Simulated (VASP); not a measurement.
Here is the system:

```xyz
4
Lattice="1.2527 -2.1697 0.0000 1.2527 2.1697 0.0000 0.0000 0.0000 6.8224" Properties=species:S:1:pos:R:3 pbc="T T T"
B      1.2527     0.7232     1.7056
B      1.2527    -0.7232     5.1168
N      1.2527    -0.7232     1.7056
N      1.2527     0.7232     5.1168
```

These are PBEsol GGA, VASP's PBE PAW potentials (set 64) (plane waves; VASP) values and carry that method's errors. Settings: 600 eV cut-off, 10×10×4 Γ-centred mesh, Gaussian smearing of 0.050 eV, potentials B N.

Without a dispersion term in the relaxation, distances and binding between the weakly bound layers, chains or molecules are unreliable, and so is what depends on them.

Each row applies one change to this cell, which was relaxed at other settings and keeps the small stress of the first row; at a fixed cut-off the stress holds a Pulay part, so it need not integrate to ΔE exactly. Stress is in GPa, positive when the cell is compressed.

```tsv
change	ΔE (meV/atom)	σxx	σyy	σzz	largest shear component, with its sign (GPa)
none	0.0	-0.09	-0.09	0.13	0.00
isotropic strain of +4.0 %	(withheld)	(withheld)	(withheld)	(withheld)	(withheld)
uniaxial strain of +3.0 % along z	-0.4	-0.14	-0.14	-0.24	0.00
biaxial strain of -4.0 % in the xy plane	109.5	51.13	51.13	0.25	0.00
biaxial strain of -0.5 % in the yz plane with the ions relaxed	0.8	0.93	4.26	0.22	0.00
isotropic strain of +2.0 %	(withheld)	(withheld)	(withheld)	(withheld)	(withheld)
shear strain γ_yz = -4.0 %	0.2	-0.14	-0.28	0.16	0.15
```

Task: Some entries are withheld; supply them.

Result: 
- isotropic strain of +2.0 %, ΔE (meV/atom): 22.3
- isotropic strain of +2.0 %, σxx: -18.88
- isotropic strain of +2.0 %, σyy: -18.88
- isotropic strain of +2.0 %, σzz: -0.21
- isotropic strain of +2.0 %, largest shear component, with its sign (GPa): 0.00
- isotropic strain of +4.0 %, ΔE (meV/atom): 86.9
- isotropic strain of +4.0 %, σxx: -33.60
- isotropic strain of +4.0 %, σyy: -33.60
- isotropic strain of +4.0 %, σzz: -0.43
- isotropic strain of +4.0 %, largest shear component, with its sign (GPa): 0.00

Failed runs are left out, and for metals the shear rows, which the mesh's noise covers.

The compound is BN in the hex structure.
